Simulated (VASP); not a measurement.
Data:

```yaml
crystal:
  lattice:
    - [0.00000, 2.48888, 2.48888]
    - [2.48888, 0.00000, 2.48888]
    - [2.48888, 2.48888, 0.00000]
  atoms:
    - { symbol: Eu, position: [0.00000, 0.00000, 0.00000] }
    - { symbol: O, position: [0.50000, 0.50000, 0.50000] }
```

Calculation: PBE GGA, VASP's PBE PAW potentials (set 64) (plane waves; VASP). Run with 600 eV cut-off, 8×8×8 Γ-centred mesh, Gaussian smearing of 0.050 eV, potentials Eu_2 O.

The 4f electrons are frozen in the core of the lanthanide potential, so 4f levels, which can set the real gap, and their magnetism are missing.

Each relaxation starts from this cell; other phases were not tried.

### Question
The cell is relaxed at 1 GPa. What happens?

### Answer
The volume per atom goes from 15.42 to 15.27 Å³ (-1.0 %), and the cell becomes a = 4.9618 Å, b = 4.9618 Å, c = 4.9618 Å, α = 90.00°, β = 90.00°, γ = 90.00°, space group Fm-3m. The gap on the mesh goes from 2.72 to 2.70 eV.

### Question
The cell is relaxed at 20 GPa. What happens?

### Answer
The volume per atom goes from 15.42 to 13.50 Å³ (-12.5 %), and the cell becomes a = 4.7619 Å, b = 4.7619 Å, c = 4.7619 Å, α = 90.00°, β = 90.00°, γ = 90.00°, space group Fm-3m. The gap on the mesh goes from 2.72 to 2.14 eV.

Failed runs are left out, and for metals the shear rows, which the mesh's noise covers.

The compound is EuO in the rock salt structure.
